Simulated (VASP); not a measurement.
# MgTiNO (an interface model) in VASP: work function with PBEsol

Aim: the work function of MgTiNO (an interface model) with PBEsol.

Program: VASP 6.6.1. These are calculated values, not measurements. Logs are shortened: lines on timing, memory, paths and dates and some standing lists are left out, and cuts for length are marked.

**1. The structure**

The cell holds a interface, 16 atoms: a = 2.975 Å, b = 2.975 Å, c = 26.802 Å, α = 90.00°, β = 90.00°, γ = 90.00°.

The cell was built by a generator and needn't be a form met in nature.

**2. Work function, PBEsol**

File INCAR:

```
SYSTEM = MgTiNO
ALGO     = Normal         ! electronic algorithm
DIPOL    = 0.5 0.5 0.500
EDIFF    = 1E-7           ! SCF threshold, eV
ENCUT    = 520            ! plane-wave cutoff, eV
GGA      = PS             ! functional
IDIPOL   = 3            
ISIF     = 2              ! what is computed and relaxed
ISMEAR   = 1              ! smearing method
KPAR     = 4            
LASPH    = .True.         ! aspherical terms in the spheres
LCHARG   = .True.         ! write CHGCAR
LDIPOL   = .True.       
LREAL    = .False.        ! projectors in reciprocal space
LVACPOTAV= .True.       
LVHAR    = .True.       
LWAVE    = .False.        ! write WAVECAR
NELM     = 100            ! most SCF steps
PREC     = Accurate       ! precision mode
SIGMA    = 0.1            ! smearing width, eV
```

File KPOINTS:

```
k-points
0
Gamma
  11 11 1
  0 0 0
```

File POSCAR:

```
MgTiNO                                  
1.0
    2.9754204700      0.0000000000      0.0000000000
    0.0000000000      2.9754204700      0.0000000000
    0.0000000000      0.0000000000     26.8022089000
  Mg              O               Ti              N             
     4     4     4     4
Direct
     0.0000000000000000    1.0000000000000000    0.2245663144513606
     0.5000000000000000    0.5000000000000000    0.3022028812678106
     0.0000000000000000    1.0000000000000000    0.3810129109237284
     0.5000000000000000    0.5000000000000000    0.4598781765603482
     0.5000000000000000    0.5000000000000000    0.2228041029198471
     0.0000000000000000    1.0000000000000000    0.3024885931367644
     0.5000000000000000    0.5000000000000000    0.3809896292072998
     0.0000000000000000    1.0000000000000000    0.4596792259346723
     0.0000000000000000    1.0000000000000000    0.5438179220089124
     0.5000000000000000    0.5000000000000000    0.6200490112171385
     0.0000000000000000    1.0000000000000000    0.6969126877717693
     0.5000000000000000    0.5000000000000000    0.7723259878609366
     0.5000000000000000    0.5000000000000000    0.5400806191302125
     0.0000000000000000    1.0000000000000000    0.6192721961674620
     0.5000000000000000    0.5000000000000000    0.6987281090354737
     0.0000000000000000    1.0000000000000000    0.7783900124062496
```

Potentials or basis: VASP PAW PBE potentials, release 64 (Mg, O, Ti_sv, N).

Started as:

```
> cat potpaw_PBE.64/Mg/POTCAR potpaw_PBE.64/O/POTCAR potpaw_PBE.64/Ti_sv/POTCAR potpaw_PBE.64/N/POTCAR > POTCAR
> mpirun -np 4 vasp_std > vasp.out
```

OUTCAR:

```text
SYSTEM = MgTiNO
   EDIFF = 1E-7
   ENCUT = 520
   GGA = PS
   ISIF = 2
   ISMEAR = 1
   LASPH = .True.
   LREAL = .False.
   NELM = 100
   PREC = Accurate

 ion  position               nearest neighbor table
   1  0.000  0.000  0.225-   6 2.09   5 2.10   5 2.10   5 2.10   5 2.10   2 2.96   2 2.96   2 2.96
                             2 2.96
   2  0.500  0.500  0.302-   6 2.10   6 2.10   6 2.10   6 2.10   7 2.11   5 2.13   1 2.96   1 2.96
                             1 2.96   1 2.96   3 2.98   3 2.98   3 2.98   3 2.98
   3  0.000  0.000  0.381-   7 2.10   7 2.10   7 2.10   7 2.10   6 2.10   8 2.11   2 2.98   2 2.98
                             2 2.98   2 2.98   4 2.98   4 2.98   4 2.98   4 2.98
   4  0.500  0.500  0.460-   8 2.10   8 2.10   8 2.10   8 2.10   7 2.11  13 2.15   3 2.98   3 2.98
                             3 2.98   3 2.98   9 3.08   9 3.08   9 3.08   9 3.08
   5  0.500  0.500  0.223-   1 2.10   1 2.10   1 2.10   1 2.10   2 2.13
   6  0.000  0.000  0.302-   1 2.09   2 2.10   2 2.10   2 2.10   2 2.10   3 2.10
   7  0.500  0.500  0.381-   3 2.10   3 2.10   3 2.10   3 2.10   2 2.11   4 2.11
   8  0.000  0.000  0.460-   4 2.10   4 2.10   4 2.10   4 2.10   3 2.11   9 2.26
   9  0.000  0.000  0.544-  14 2.02  13 2.11  13 2.11  13 2.11  13 2.11   8 2.26   4 3.08   4 3.08
                             4 3.08   4 3.08
  10  0.500  0.500  0.620-  14 2.10  14 2.10  14 2.10  14 2.10  15 2.11  13 2.14
  11  0.000  0.000  0.697-  14 2.08  15 2.10  15 2.10  15 2.10  15 2.10  16 2.18  12 2.92  12 2.92
                            12 2.92  12 2.92
  12  0.500  0.500  0.772-  15 1.97  16 2.11  16 2.11  16 2.11  16 2.11  11 2.92  11 2.92  11 2.92
                            11 2.92
  13  0.500  0.500  0.540-   9 2.11   9 2.11   9 2.11   9 2.11  10 2.14   4 2.15
  14  0.000  0.000  0.619-   9 2.02  11 2.08  10 2.10  10 2.10  10 2.10  10 2.10
  15  0.500  0.500  0.699-  12 1.97  11 2.10  11 2.10  11 2.10  11 2.10  10 2.11
  16  0.000  0.000  0.778-  12 2.11  12 2.11  12 2.11  12 2.11  11 2.18

  LATTYP: Found a simple tetragonal cell.
 ALAT       =     2.9754204700
 C/A-ratio  =     9.0078727260

  Lattice vectors:

 A1 = (   2.9754204700,   0.0000000000,   0.0000000000)
 A2 = (   0.0000000000,   2.9754204700,   0.0000000000)
 A3 = (   0.0000000000,   0.0000000000,  26.8022089000)

Analysis of symmetry for initial positions (statically):
=====================================================================
 Subroutine PRICEL returns:
 Original cell was already a primitive cell.

 Routine SETGRP: Setting up the symmetry group for a
 simple tetragonal supercell.

 Subroutine GETGRP returns: Found  8 space group operations
 (whereof  8 operations were pure point group operations)
 out of a pool of 16 trial point group operations.

The static configuration has the point symmetry C_4v.

Analysis of symmetry for dynamics (positions and initial velocities):
=====================================================================
 Subroutine PRICEL returns:
 Original cell was already a primitive cell.

 Routine SETGRP: Setting up the symmetry group for a
 simple tetragonal supercell.

 Subroutine GETGRP returns: Found  8 space group operations
 (whereof  8 operations were pure point group operations)
 out of a pool of 16 trial point group operations.

The dynamic configuration has the point symmetry C_4v.

 Subroutine INISYM returns: Found  8 space group operations
 (whereof  8 operations are pure point group operations),
 and found     1 'primitive' translations

----------------------------------------------------------------------------------------

                                     Primitive cell

  volume of cell :     237.2834

  direct lattice vectors                    reciprocal lattice vectors
     2.975420470  0.000000000  0.000000000     0.336086953  0.000000000  0.000000000
     0.000000000  2.975420470  0.000000000     0.000000000  0.336086953  0.000000000
     0.000000000  0.000000000 26.802208900     0.000000000  0.000000000  0.037310358

  length of vectors
     2.975420470  2.975420470 26.802208900     0.336086953  0.336086953  0.037310358

  position of ions in fractional coordinates (direct lattice)
     0.000000000  0.000000000  0.224566314
     0.500000000  0.500000000  0.302202881
     0.000000000  0.000000000  0.381012911
     0.500000000  0.500000000  0.459878177
     0.500000000  0.500000000  0.222804103
     0.000000000  0.000000000  0.302488593
[... 8 lines left out ...]
     0.500000000  0.500000000  0.698728109
     0.000000000  0.000000000  0.778390012

  ion indices of the primitive-cell ions
   primitive index   ion index
[... 31 lines left out ...]

  Length of vectors
     0.030553359  0.030553359  0.037310358

  Shift w.r.t. Gamma in fractional coordinates (k-lattice)
     0.000000000  0.000000000  0.000000000

 Subroutine IBZKPT returns following result:
 ===========================================

 Found     21 irreducible k-points:

 Following reciprocal coordinates:
            Coordinates               Weight
  0.000000  0.000000  0.000000      1.000000
  0.090909  0.000000  0.000000      4.000000
  0.181818  0.000000  0.000000      4.000000
  0.272727  0.000000  0.000000      4.000000
  0.363636  0.000000  0.000000      4.000000
  0.454545  0.000000  0.000000      4.000000
[... 13 lines left out ...]
  0.454545  0.363636  0.000000      8.000000
  0.454545  0.454545  0.000000      4.000000
   k-points           NKPTS =     21   k-points in BZ     NKDIM =     21   number of bands    NBANDS=     60
   number of dos      NEDOS =    301   number of ions     NIONS =     16
   total plane-waves  NPLWV = 115200
   dimension x,y,z NGX =    24 NGY =   24 NGZ =  200
   dimension x,y,z NGXF=    48 NGYF=   48 NGZF=  400
   ions per type =               4   4   4   4
   NGX,Y,Z   is equivalent  to a cutoff of  13.41, 13.41, 12.41 a.u.
   NGXF,Y,Z  is equivalent  to a cutoff of  26.82, 26.82, 24.81 a.u.
 SYSTEM =  MgTiNO
   PREC   = accura    normal or accurate (medium, high low for compatibility)
   ISTART =      0    job   : 0-new  1-cont  2-samecut
   ICHARG =      2    charge: 1-file 2-atom 10-const
   ISPIN  =      1    spin polarized calculation?
   LNONCOLLINEAR =      F non collinear calculations
   LSORBIT =      F    spin-orbit coupling
   LASPH  =      T    aspherical Exc in radial PAW
   ENCUT  =  520.0 eV  38.22 Ry    6.18 a.u.   5.53  5.53 49.83*2*pi/ulx,y,z
   NELM   =    100;   NELMIN=  2; NELMDL= -5     # of ELM steps
   EDIFF  = 0.1E-06   stopping-criterion for ELM
   LREAL  =      F    real-space projection
   EDIFFG = 0.1E-05   stopping-criterion for IOM
   NSW    =      0    number of steps for IOM
   IBRION =     -1    ionic relax: 0-MD 1-quasi-New 2-CG
   NFREE  =      0    steps in history (QN), initial steepest desc. (CG)
   ISIF   =      2    stress and relaxation
   ISYM   =      2    0-nonsym 1-usesym 2-fastsym
   POTIM  = 0.5000    time-step for ionic-motion
   TEBEG  =    0.0;   TEEND  =   0.0 temperature during run
   PSTRESS=    0.0 pullay stress
   NELECT =     100.0000    total number of electrons
   NUPDOWN=      -1.0000    fix difference up-down
   EMIN   =  10.00;   EMAX   =-10.00  energy-range for DOS
   EFERMI =   0.00;   METHOD = LEGACY
   ISMEAR =     1;   SIGMA  =   0.10  broadening in eV -4-tet -1-fermi 0-gaus
   EFERMI_NEDOS =   21; number of points for ismear=-14 and -15
   IALGO  =     38    algorithm
   IMIX   =      4    mixing-type and parameters
     AMIX     =   0.40;   BMIX     =  1.00
     AMIX_MAG =   1.60;   BMIX_MAG =  1.00
  volume/ion in A,a.u.               =      14.83       100.08
  Fermi-wavevector in a.u.,A,eV,Ry     =   1.227399  2.319448 20.497287  1.506508
  Thomas-Fermi vector in A             =   2.362364
   LORBIT       =      0    0 simple, 1 ext, 2 COOP (PROOUT), +10 PAW based schemes
   GGA     = PS    functional components
   LHFCALC =     F    Hartree Fock is set to
   AEXX    =    0.0000 exact exchange contribution
   IVDW    =     0    specifies the selected vdW correction
   LEPSILON=     F    determine dielectric tensor
   LRPA    =     F    only Hartree local field effects (RPA)
 non-spin polarized calculation
 Methfessel and Paxton  Order N= 1 SIGMA  =   0.10
  energy-cutoff  :      520.00
  volume of cell :      237.28
 maximum number of plane-waves:      6453
 NGX is ok and might be reduce to    24
   NGX = 11   NGY = 11   NGZ = 99

 number of electron     100.0000000 magnetization

 dipolmoment           0.000000      0.000000     -0.027958 electrons x Angstroem

 number of electron      99.9999961 magnetization

 dipolmoment           0.000000      0.000000      0.057082 electrons x Angstroem

 Free energy of the ion-electron system (eV)
  ---------------------------------------------------
  ext. energy  EPLUGINS =         0.00000000
  ---------------------------------------------------
  free energy    TOTEN  =      -131.43297005 eV

  energy without entropy =     -131.43701585  energy(sigma->0) =     -131.43431865

 E-fermi :   4.8727     XC(G=0):  -8.3452

 val. band max:        4.8425940912   @ k =   0.4545   0.1818   0.0000
 cond. band min:       4.9103294644   @ k =   0.4545   0.3636   0.0000
 fundamental gap:      0.0677353732
 Fermi energy:         4.8726828242

 k-point     1 :       0.0000    0.0000    0.0000
  band No.  band energies     occupation
      1     -52.7515      2.00000
      2     -52.6966      2.00000
      3     -52.5657      2.00000
      4     -52.4772      2.00000
      5     -29.3182      2.00000
      6     -29.2737      2.00000
[... 1312 lines left out ...]
     59       7.3747      0.00000
     60       7.3989      0.00000

------------------------ aborting loop because EDIFF is reached ----------------------------------------

  FORCE on cell =-STRESS in cart. coord.  units (eV):
  Direction    XX          YY          ZZ          XY          YZ          ZX
  --------------------------------------------------------------------------------------
  -------------------------------------------------------------------------------------
  Total       -4.8939505     -4.8939505     -0.3791157      0.0000000      0.0000000     -0.0000000
  in kB      -33.0447810    -33.0447810     -2.5598535      0.0000000      0.0000000     -0.0000000
  external PRESSURE =     -22.8831385 kB  Pullay stress =       0.0000000 kB

 VOLUME and BASIS-vectors are now :
 -----------------------------------------------------------------------------
  energy-cutoff  :      520.00
  volume of cell :      237.28
      direct lattice vectors                 reciprocal lattice vectors
     2.975420470  0.000000000  0.000000000     0.336086953  0.000000000  0.000000000
     0.000000000  2.975420470  0.000000000     0.000000000  0.336086953  0.000000000
     0.000000000  0.000000000 26.802208900     0.000000000  0.000000000  0.037310358

 POSITION                                       TOTAL-FORCE (eV/Angst)
 -----------------------------------------------------------------------------------
      0.00000      0.00000      6.01887        -0.000000      0.000000      0.005207
      1.48771      1.48771      8.09970        -0.000000      0.000000      0.000986
      0.00000      0.00000     10.21199        -0.000000      0.000000      0.010911
      1.48771      1.48771     12.32575        -0.000000     -0.000000      0.002221
      1.48771      1.48771      5.97164        -0.000000      0.000000     -0.005444
      0.00000      0.00000      8.10736         0.000000      0.000000      0.004726
[... 8 lines left out ...]
      1.48771      1.48771     18.72746        -0.000000      0.000000     -0.013274
      0.00000      0.00000     20.86257        -0.000000      0.000000      0.004663
 -----------------------------------------------------------------------------------
    total drift:                                0.000000     -0.000000     -0.001256

  FREE ENERGIE OF THE ION-ELECTRON SYSTEM (eV)
  ---------------------------------------------------
  free  energy   TOTEN  =      -131.4329700549 eV

  energy  without entropy=     -131.4370158524  energy(sigma->0) =     -131.43431865

 vacuum level on the upper side and lower side of the slab         7.757         6.591
```

It took 2.9 min on 4 MPI ranks of Intel Xeon Platinum 8559C (Emerald Rapids), shared host; peak memory 0.49 GiB.

What came out:

| Property | Result |
| --- | --- |
| Free energy | -131.4330 eV |
| Largest force | 0.013 eV/Å |
| Band gap on the k mesh | none (metal or under the smearing width) |
| Work function of the upper face | 2.88 eV |
| Work function of the lower face | 1.72 eV |

Forces on the atoms (eV/Å):
```
Mg   0.000  0.000  0.005
Mg   0.000  0.000  0.001
Mg   0.000  0.000  0.011
Mg   0.000  0.000  0.002
O    0.000  0.000 -0.005
O    0.000  0.000  0.005
O    0.000  0.000  0.005
O    0.000  0.000  0.005
Ti   0.000  0.000 -0.008
Ti   0.000  0.000 -0.008
Ti   0.000  0.000  0.001
Ti   0.000  0.000 -0.007
N    0.000  0.000  0.004
N    0.000  0.000 -0.001
N    0.000  0.000 -0.013
N    0.000  0.000  0.005
```

Levels at points of the mesh, in eV from the Fermi level:
```
           k point  band 47  band 48  band 49  band 50  band 51  band 52  band 53  band 54
(0.00, 0.00, 0.00)    -2.45    -2.44    -2.06    -2.06    -1.52    -0.80    -0.25    -0.25
```

Caveat: the PAW data sets were made with another functional, which shifts forces and pressure a little; semilocal functionals often make such compounds metallic where correlation or magnetic order opens a gap, which also shifts bond lengths.
